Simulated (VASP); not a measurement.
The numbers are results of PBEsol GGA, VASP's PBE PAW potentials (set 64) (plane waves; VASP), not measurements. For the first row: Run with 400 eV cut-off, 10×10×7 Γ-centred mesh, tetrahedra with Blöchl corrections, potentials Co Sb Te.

```tsv
system	energy (eV/atom)
Co₂SbTe (space group P-6m2)	-6.0685
Co (hcp)	-7.7381
Sb (a7)	-4.5604
Te (trig)	-3.5255
```

The references are the elements' solids at the same level; no temperature or zero-point terms are added. Hcp Co is ferromagnetic; Co₂SbTe was run without spin polarisation, so a magnetic state of it, if there is one, would lie lower. Spin-orbit coupling is left out.

Q: What is the formation energy per atom of Co$_{2}$SbTe?

A: The references average (2×(-7.7381) + 1×(-4.5604) + 1×(-3.5255))/4 = -5.8905 eV, so the formation energy is -6.0685 − (-5.8905) = -0.178 eV/atom.
